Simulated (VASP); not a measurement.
OSZICAR of a VASP run on InN (wurtzite):

OSZICAR:
```
       N       E                     dE             d eps       ncg     rms          rms(c)
DAV:   1     0.346702430979E+03    0.34670E+03   -0.18420E+04  1584   0.233E+03
DAV:   2     0.174441174037E+02   -0.32926E+03   -0.32078E+03  1638   0.485E+02
DAV:   3    -0.276874431792E+02   -0.45132E+02   -0.44386E+02  2152   0.187E+02
DAV:   4    -0.292311632267E+02   -0.15437E+01   -0.15364E+01  1852   0.364E+01
DAV:   5    -0.292877032068E+02   -0.56540E-01   -0.56518E-01  2180   0.636E+00    0.148E+01
DAV:   6    -0.247520490579E+02    0.45357E+01   -0.20334E+01  2778   0.622E+01    0.118E+01
DAV:   7    -0.248143975375E+02   -0.62348E-01   -0.21833E+00  1694   0.120E+01    0.335E+00
DAV:   8    -0.247599953485E+02    0.54402E-01   -0.24976E-01  2508   0.529E+00    0.169E+00
DAV:   9    -0.247394911135E+02    0.20504E-01   -0.56927E-02  2600   0.355E+00    0.488E-01
DAV:  10    -0.247365728863E+02    0.29182E-02   -0.11018E-02  2656   0.140E+00    0.176E-01
DAV:  11    -0.247367897977E+02   -0.21691E-03   -0.36053E-03  2484   0.467E-01    0.139E-01
DAV:  12    -0.247366575223E+02    0.13228E-03   -0.47998E-04  2576   0.260E-01    0.385E-02
DAV:  13    -0.247366608281E+02   -0.33058E-05   -0.39373E-05  1884   0.452E-02    0.185E-02
DAV:  14    -0.247366594088E+02    0.14193E-05   -0.29198E-06  1790   0.173E-02    0.802E-03
DAV:  15    -0.247366590123E+02    0.39647E-06   -0.15627E-06  1062   0.112E-02
   1 F= -.24736659E+02 E0= -.24736759E+02  d E =-.247367E+02
```

Question: Which electronic solver shows in the log?

Answer: It is blocked Davidson (ALGO = Normal, or the opening steps of other solvers). The INCAR had ALGO = Normal.

Question: Can the final energy be trusted as converged?

Answer: Self-consistency was reached. It stopped with EDIFF = 1E-6, NELM = 100, NSW = 60 and EDIFFG = -0.02 after 1 ionic step (LDA (Ceperley-Alder, Perdew-Zunger), plane waves, VASP's LDA PAW potentials (set 64)).

The compound is InN in the wurtzite structure. It was relaxed first. The start is the result of an earlier pass.
